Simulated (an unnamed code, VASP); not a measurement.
# TiB2 (TiB2 strained to the junction's net): VASP beside the unnamed code

One calculation is typed for both programs; each brings its own data sets. How far apart do they land? The structure shown is the end of the unnamed-code relaxation below.

Program: the unnamed code. Level of theory: plane waves, with VASP 6.6.1 beside it; PBE with D3(BJ). Results are calculated unless marked as measured.

## (1) The starting structure

The structure is hexagonal, space group P6/mmm (No. 191). The conventional cell has a = 3.097 Å, b = 3.097 Å, c = 3.138 Å, α = 90.00°, β = 90.00°, γ = 120.00°. Nearest to Ti lie 12 B at 2.38 Å. B has 3 B at 1.79 Å and 6 Ti at 2.38 Å nearest. Farther neighbours are not listed.

## (2) the unnamed code: relaxation, PBE with D3(BJ)

The unnamed code runs on its default PAW (the set named soft_2) files.

This run makes the geometry at which the two programs are then compared.

File input.yaml:

```yaml
crystal:
  lattice:
    - [3.097, 0.0, 0.0]
    - [-1.5485, 2.6820806755, 0.0]
    - [0.0, 0.0, 3.1800042904]
  atoms:
    - { symbol: Ti, position: [0.0, 0.0, 0.0] }
    - { symbol: B, position: [0.3333333333, 0.6666666667, 0.5] }
    - { symbol: B, position: [0.6666666667, 0.3333333333, 0.5] }
kpoints:
  mp_grid: { grid: [12, 12, 10] }
scf:
  occupations: { method: fermi_dirac, width: 0.1 }
  max_iter: 150
hamiltonian:
  xc: pbe
  dispersion: d3bj
relax:
  f_tol: 0.01
  max_steps: 40
  cell: { fix: [a, b, angles] }
```

Launch:

```bash
dft run input.yaml --threads 4 --pin off --max-ram 16384MiB --backend cpu --events-out ev --progress --plain --runs-dir out
```

Numbers of over 12 decimals in the logs are rounded to 6 here.

The log of the run:

```text
Engine: dft, aarch64-unknown-linux-gnu
Pseudopotentials: kind: paw
Pseudopotential: Ti, paw, valence charge 12, recommended cutoff 420 eV (normal), Ti.paw
Pseudopotential: B, paw, valence charge 3, recommended cutoff 420 eV (normal), B.paw
Functional definition: PBE
  parameter kappa = 0.804
  parameter beta = 0.066725
  exchange = pbe_x(kappa = kappa, mu = beta*pi^2/3)
  correlation = pbe_c(beta = beta)
Crystal: 3 atoms, lattice volume = 26.414 Å³
Basis set: ecut = 420 eV, 527 PW (Γ), exchange–correlation on 48×48×48 points (8 copies of the dense FFT grid, shifted against one another)
Bands: 13, of which v1, the nominal top of the filled ones, is band 9 counted from 1 (8 counted from 0)
Symmetry: 24 space group operations
Space group: P6/mmm (ITA 191), of the structure as read, at distance tolerance 3.0e-5 Å
k-points: 114 of 1440
Non-local potential: Ti, projectors of the file, l = 0: 3, l = 1: 2, l = 2: 3, l = 3: 1
Non-local potential: B, projectors of the file, l = 0: 2, l = 1: 2, l = 2: 1
PAW form: soft (Blöchl's): semilocal exchange-correlation on the pseudo side does not see the compensation charge
PAW one-centre angular grid: Ti, 590 points (default); XC on 64 Gauss nodes
PAW one-centre angular grid: B, 110 points (default); XC on 64 Gauss nodes
Initial density: superposition of atomic densities (neutral atoms: chi_scale 0, normalization atom), corrected by the library's trained network
Initial wavefunctions: pseudopotential atomic-orbital guess
Functional: x = pbe(κ = 0.804, μ = 0.219515), c = pbe(β = 0.066725)
SCF iter   1: F=—  HF=-2815.874356 eV  |F-HF|=—  |Δ(HF+E_count)|=         —  Δρ=3.23e-3  dr2=2.31e-3  ethr=1.77e-3  ⟨swp⟩=4.4  Hψ=7238  notcnv=0
preconditioner: auto → none  [metal: Δε(μ)=0.091 eV  Ē_g=7.980 eV  σ=0.100 eV  W_gap=0.22  n_scr=8 (ndim 8)  ℏωp=22.8 eV  f_vac=0.000  D(μ)=0.39/eV (n_scr^D=0)  sad-step TF]
SCF iter   2: F=—  HF=-2815.873743 eV  |F-HF|=—  |Δ(HF+E_count)|=   6.13e-4  Δρ=1.79e-3  dr2=7.72e-4  ethr=1.28e-5  ⟨swp⟩=1.2  Hψ=2477  notcnv=0
SCF iter   3: F=—  HF=-2815.873604 eV  |F-HF|=—  |Δ(HF+E_count)|=   1.38e-4  Δρ=1.42e-4  dr2=5.12e-6  ethr=4.29e-6  ⟨swp⟩=2.4  Hψ=1970  notcnv=0
SCF iter   4: F=—  HF=-2815.873601 eV  |F-HF|=—  |Δ(HF+E_count)|=   2.65e-6  Δρ=2.87e-5  dr2=1.81e-7  ethr=2.85e-8  ⟨swp⟩=2.8  Hψ=2486  notcnv=0
iter 5 did not close the SCF: its close was put off for the readings that it lacked (scf_convergence_deferred on its scf_iter line)
SCF iter   5: F=-2815.873601 eV  HF=-2815.873601 eV  |F-HF|=3.36e-10  |Δ(HF+E_count)|=  5.85e-10  Δρ=2.87e-6  dr2=1.06e-9  ethr=1.00e-9  ⟨swp⟩=3.0  Hψ=2554  notcnv=0
SCF iter   6: F=-2815.873601 eV  HF=-2815.873601 eV  |F-HF|=1.55e-11  |Δ(HF+E_count)|=  4.82e-11  Δρ=4.37e-7  dr2=4.33e-11  ethr=5.88e-12  ⟨swp⟩=1.1  Hψ=4374  notcnv=0
SCF 1 converged in 6 iterations: F = -2815.873601 eV  dr2 = 4.33e-11
  greatest PAW one-centre occupation: 0.999 electrons in one spin orbital (limit 2), on the Ti atom at site 0 (counted from 0), in its partial waves of l = 0
relax step   1: F+E_penalty+E_count = -2815.87360142 eV  Δ(F+E_penalty+E_count) = +0.000e0 eV  max|allowed force component| = 1.110e-16 eV/Å  Δτ_max = 0.0000 Å  P = -15.525 GPa  Ω = 26.414 Å³  fix = [a, b, alpha, beta, gamma]  reactions: a -20.441, b -20.441 GPa  (6 SCF iters, dr2 threshold 1.00e-7 eV, accepted)
[...]
relax step   2: F+E_penalty+E_count = -2815.88030185 eV  Δ(F+E_penalty+E_count) = -6.700e-3 eV  max|allowed force component| = 1.419e-16 eV/Å  Δτ_max = 0.0000 Å  P = -12.756 GPa  Ω = 26.039 Å³  energy of the carried Pulay correction = +4.743e-4 eV  fix = [a, b, alpha, beta, gamma]  reactions: a -19.364, b -19.364 GPa  (6 SCF iters, dr2 threshold 3.00e-7 eV, accepted)
[...]
relax step   3: F+E_penalty+E_count = -2815.88030495 eV  Δ(F+E_penalty+E_count) = -3.103e-6 eV  max|allowed force component| = 1.665e-16 eV/Å  Δτ_max = 0.0000 Å  P = -12.972 GPa  Ω = 26.067 Å³  energy of the carried Pulay correction = +4.387e-4 eV  fix = [a, b, alpha, beta, gamma]  reactions: a -19.450, b -19.450 GPa  (6 SCF iters, dr2 threshold 3.00e-7 eV, accepted)
[...]
relax step   4: F+E_penalty+E_count = -2815.87991085 eV  Δ(F+E_penalty+E_count) = +3.941e-4 eV  max|allowed force component| = 1.480e-16 eV/Å  Δτ_max = 0.0000 Å  P = -12.989 GPa  Ω = 26.067 Å³  fix = [a, b, alpha, beta, gamma]  reactions: a -19.460, b -19.460 GPa  stress off target by 4.56e-2 GPa on what of the cell is left free  SCF on the basis re-selected at this cell (its energy is not comparable with the rows above)  (8 SCF iters)
basis re-selected at this cell: Δ(F+E_penalty+E_count) = +3.941e-4 eV, ΔP = -0.017 GPa vs the last step (what re-selecting the basis moved, of the pressure what is left beyond the Pulay correction that the steps carried, after the strain that the cell walked since its last selection, with what the two solves' SCF thresholds leave and, on support functions, any second-order correction that the steps lacked; it is no m [...]
SCF converged after 8 iterations
Free energy (F): -2815.879911 eV
Harris-Foulkes:  -2815.879911 eV  (|F-HF|=4.55e-13)
Internal energy: -2815.866818 eV  (E = F + TS)
E sigma→0 (E₀):  -2815.873364 eV
Entropy (-TS):   -0.013093 eV (-4.364 meV/atom)
Fermi energy:    14.917731 eV
--- Per-component energies (eV) ---
  E_band       = -97.405753
  E_kinetic    = 374.183388
  E_local      = -797.145047  (includes V_loc(G=0)·N_el)
  E_nonlocal   = 28.570435
  E_hartree    = 337.436443
  E_xc         = -164.533728
  E_vxc        = -202.071135  (∫ρ·V_xc dr)
  E_paw        = -1204.519894  (= ΣΔE_a)
  E_vpaw       = -175.816377  (= ΣTr[D̂ρ^β])
  E_aug_tail   = 0.000097  (compensation charges beyond the density's cutoff)
  E_ewald      = -1388.621369
  E_disp       = -1.237143  (pairwise vdW)
  E_smearing   = -0.013093  (= −TS)
  E_closure    = 0.000000  (closes the sum)
  Σ components = -2815.879911   (vs F -2815.879911, Δ=0.00e0)
--- Forces (eV/Å), atoms counted from 1 ---
  atom   1  Ti     0.00000000    -0.00000000     0.00000000
  atom   2  B     -0.00000000     0.00000000     0.00000000
  atom   3  B      0.00000000    -0.00000000     0.00000000
  max |Σ_I F_I| component: 5.55e-17 eV/Å
--- Stress (GPa, compression-positive) ---
      -19.460048      -0.000000      -0.000000
        0.000000     -19.460048      -0.000000
       -0.000000      -0.000000      -0.045581
  P = ⅓ Tr σ = -12.9886 GPa (-129.886 kbar)
--- Relaxed structure (3 steps of the walk, 3 accepted, 1 SCFs on fresh bases) ---
  F+E_penalty+E_count = -2815.87991085 eV   max|allowed force component| = 1.480e-16 eV/Å   (the final SCF, on the basis selected at the relaxed cell)
  cell:  # Å, volume = 26.0666 Å³
    - [3.097000, 0, 0]
    - [-1.548500, 2.682081, 0]
    - [0, 0, 3.138135]
  atoms:
    - { symbol: Ti, position: [0, 0, 0] }
    - { symbol: B, position: [0.333333, 0.666667, 0.500000] }
    - { symbol: B, position: [0.666667, 0.333333, 0.500000] }
```

The job ended after 3.5 s (4 threads of Arm Neoverse V1, shared host; peak memory 0.35 GiB).

The column dr2 measures how far the density is from self-consistency, as an energy; F and HF (Harris–Foulkes) agree once it is small.

## (3) VASP: single point, PBE with D3(BJ)

The same cell, functional, mesh and smearing now go to VASP, with its own data sets.

Lines of VASP's logs that name or quote its potential files are left out.

File INCAR:

```
SYSTEM = TiB2
PREC = Accurate
ENCUT = 500
EDIFF = 1E-06
NELM = 120
ISMEAR = -1
SIGMA = 0.1
LREAL = .FALSE.
ALGO = Normal
GGA = PE
IVDW = 12
NBANDS = 15
LASPH = .TRUE.
LORBIT = 11
LWAVE = .FALSE.
LCHARG = .FALSE.
ISIF = 2
GGA_COMPAT = .FALSE.
```

File POSCAR:

```
TiB2
1.0
    3.0970000000      0.0000000000      0.0000000000
   -1.5485000000      2.6820806755      0.0000000000
    0.0000000000      0.0000000000      3.1381347784
Ti B
1 2
Direct
    0.0000000000      0.0000000000      0.0000000000
    0.3333333333      0.6666666667      0.5000000000
    0.6666666667      0.3333333333      0.5000000000
```

File KPOINTS:

```
Automatic mesh
0
Gamma
12 12 10
0 0 0
```

Potentials, in the order of the species: Ti_sv and B (PBE family, release 64).

Launch:

```bash
mpirun -np 1 vasp_std
```

The log of the run:

```text
[banner, memory and clock lines left out]
running    1 mpi-ranks, on    1 nodes
 distrk:  each k-point on    1 cores,    1 groups
 distr:  one band on    1 cores,    1 groups

 POSCAR found type information on POSCAR TiB
 POSCAR found :  2 types and       3 ions
 LDA part: xc-table for (Slater+PW92), standard interpolation
 POSCAR, INCAR and KPOINTS ok, starting setup
 FFT: planning ... GRIDC
 FFT: planning ... GRID_SOFT
 FFT: planning ... GRID
 WAVECAR not read
 entering main loop
       N       E                     dE             d eps       ncg     rms          rms(c)
DAV:   1     0.123843676646E+03    0.12384E+03   -0.89134E+03  3420   0.133E+03
DAV:   2    -0.214300025352E+02   -0.14527E+03   -0.14079E+03  3616   0.355E+02
DAV:   3    -0.290108684555E+02   -0.75809E+01   -0.74973E+01  5108   0.786E+01
DAV:   4    -0.292212183354E+02   -0.21035E+00   -0.21011E+00  4061   0.113E+01
DAV:   5    -0.292263625033E+02   -0.51442E-02   -0.51440E-02  5217   0.154E+00    0.165E+01
DAV:   6    -0.243824617274E+02    0.48439E+01   -0.20910E+01  4792   0.507E+01    0.372E+00
DAV:   7    -0.243778094530E+02    0.46523E-02   -0.11933E+00  3753   0.126E+01    0.328E+00
DAV:   8    -0.243810303207E+02   -0.32209E-02   -0.94110E-02  5672   0.264E+00    0.767E-01
DAV:   9    -0.243789084605E+02    0.21219E-02   -0.38028E-02  4314   0.258E+00    0.244E-01
DAV:  10    -0.243784199068E+02    0.48855E-03   -0.31942E-03  4210   0.721E-01    0.627E-02
DAV:  11    -0.243784527943E+02   -0.32887E-04   -0.38626E-04  4622   0.229E-01    0.691E-02
DAV:  12    -0.243784179095E+02    0.34885E-04   -0.12280E-04  3986   0.145E-01    0.188E-02
DAV:  13    -0.243784178426E+02    0.66846E-07   -0.66853E-06  5053   0.228E-02
   1 F= -.25615267E+02 E0= -.25608707E+02  d E =-.131201E-01
```

From OUTCAR (step 3):

```text
ion  position               nearest neighbor table
   1  0.000  0.000  0.000-   2 2.38   3 2.38   2 2.38   3 2.38   2 2.38   2 2.38   3 2.38   3 2.38
                             3 2.38   3 2.38   2 2.38   2 2.38
   2  0.333  0.667  0.500-   3 1.79   3 1.79   3 1.79   1 2.38   1 2.38   1 2.38   1 2.38   1 2.38
                             1 2.38
   3  0.667  0.333  0.500-   2 1.79   2 1.79   2 1.79   1 2.38   1 2.38   1 2.38   1 2.38   1 2.38
                             1 2.38

  LATTYP: Found a hexagonal cell.
 ALAT       =     3.0970000000
 C/A-ratio  =     1.0132821370

 Subroutine GETGRP returns: Found 24 space group operations
 (whereof 24 operations were pure point group operations)

The static configuration has the point symmetry D_6h.

 Found    114 irreducible k-points:

   k-points           NKPTS =    114   k-points in BZ     NKDIM =    114   number of bands    NBANDS=     15

   dimension x,y,z NGX =    24 NGY =   24 NGZ =   24
   dimension x,y,z NGXF=    48 NGYF=   48 NGZF=   48

   ENCUT  =  500.0 eV  36.75 Ry    6.06 a.u.   5.65  5.65  5.72*2*pi/ulx,y,z

   NELECT =      18.0000    total number of electrons

 k-points in reciprocal lattice and weights: Automatic mesh
   0.00000000  0.00000000  0.00000000       0.001
   0.08333333  0.00000000  0.00000000       0.004
   0.16666667 -0.00000000  0.00000000       0.004
   0.25000000 -0.00000000  0.00000000       0.004
   0.33333333 -0.00000000  0.00000000       0.004
   0.41666667 -0.00000000  0.00000000       0.004
   0.50000000 -0.00000000  0.00000000       0.002
   0.08333333  0.08333333  0.00000000       0.004
   0.16666667  0.08333333  0.00000000       0.008
[...]
0.33333333  0.25000000  0.50000000       0.008
   0.33333333  0.33333333  0.50000000       0.001

 average (electrostatic) potential at core
       1 -71.0946       2 -22.6538       3 -22.6538

 E-fermi :   9.8263

 k-point     1 :       0.0000    0.0000    0.0000
  band No.  band energies     occupation
    ...
      5      -3.5186      2.00000
      6       6.9463      2.00000
      7       6.9463      2.00000
      8       7.8876      2.00000
      9       8.1027      2.00000
     10      11.7281      0.00000
     11      11.7281      0.00000
     12      13.7203      0.00000
     13      13.7203      0.00000
     14      15.1454      0.00000
    ...

 k-point     2 :       0.0833    0.0000    0.0000
  band No.  band energies     occupation
    ...
      5      -3.3891      2.00000
      6       6.5760      2.00000
      7       6.9315      2.00000
      8       7.9320      2.00000
      9       7.9734      2.00000
     10      11.6934      0.00000
     11      11.9818      0.00000
     12      13.1046      0.00000
     13      13.1824      0.00000
     14      15.7439      0.00000
    ...

 k-point     3 :       0.1667   -0.0000    0.0000
  band No.  band energies     occupation
    ...
      5      -3.0078      2.00000
      6       5.6307      2.00000
      7       6.8764      2.00000
      8       7.6910      2.00000
      9       8.0242      2.00000
     10      11.6000      0.00000
     11      12.3292      0.00000
     12      12.5824      0.00000
     13      12.5933      0.00000
     14      16.3673      0.00000
    ...

 Edisp (eV)   -1.23685

  Total      -3.12148    -3.12148     0.03703     0.00000    -0.00000    -0.00000
  in kB    -191.86122  -191.86122     2.27619     0.00000    -0.00000    -0.00000
  external pressure =     -127.15 kB  Pullay stress =        0.00 kB

  energy-cutoff  :      500.00
  volume of cell :       26.07
      direct lattice vectors                 reciprocal lattice vectors
     3.097000000  0.000000000  0.000000000     0.322893122  0.186422431  0.000000000
    -1.548500000  2.682080675  0.000000000     0.000000000  0.372844862  0.000000000
     0.000000000  0.000000000  3.138134778     0.000000000  0.000000000  0.318660628

 POSITION                                       TOTAL-FORCE (eV/Angst)
 -----------------------------------------------------------------------------------
      0.00000      0.00000      0.00000        -0.000000      0.000000      0.000000
     -0.00000      1.78805      1.56907        -0.000000      0.000000      0.000000
      1.54850      0.89403      1.56907         0.000000     -0.000000      0.000000
 -----------------------------------------------------------------------------------
    total drift:                               -0.000000      0.000000      0.000000

  FREE ENERGIE OF THE ION-ELECTRON SYSTEM (eV)
  ---------------------------------------------------
  free  energy   TOTEN  =       -25.6152674011 eV

  energy  without entropy=      -25.6021473008  energy(sigma->0) =      -25.60870735

 total charge
# of ion       s       p       d       tot
------------------------------------------
    1        2.174   6.207   2.035  10.416
    2        0.675   1.285   0.000   1.960
    3        0.675   1.285   0.000   1.960
--------------------------------------------------
tot          3.524   8.777   2.035  14.336

[... 3 further parts left out ...]
```

Dispersion corrections of this kind ignore metallic screening and tend to overbind metals.

## (4) Differences

Known differences besides the potentials themselves: the cutoff is 420 eV in the unnamed code and 500 eV in VASP; the unnamed code's pressure holds a Pulay correction, VASP's none. Total energies have different zeros and are not compared.

Compared:

```
      quantity  unnamed   VASP  difference
pressure (GPa)  -12.99  -12.71       -0.27
```

## (5) Summary of results

```yaml
difference_in_pressure_single_point_pbe_with_d3_bj: -0.27 GPa
```

The difference in pressure is -0.27 GPa (single point, PBE with D3(BJ)), within the 1 GPa picked in this series as the mark of a large difference. Such differences can come from data sets, numerical settings and the points named under the comparisons, not from the functional's error against experiment.

[Lines on the potential files, build, host, timing and source positions are cut from VASP's logs without a mark.]

[Logs are printed without paths, hosts, clocks, repeated set-up lines and the standing remarks that a program may print on its own settings, such as how far it seeks lower states.]

[Hosts, paths, dates, database ids (printed as entryN), source tags and the programs' standing remarks are cut or masked in the printed files.]

[VASP runs that did not converge can be left out without a line of their own.]
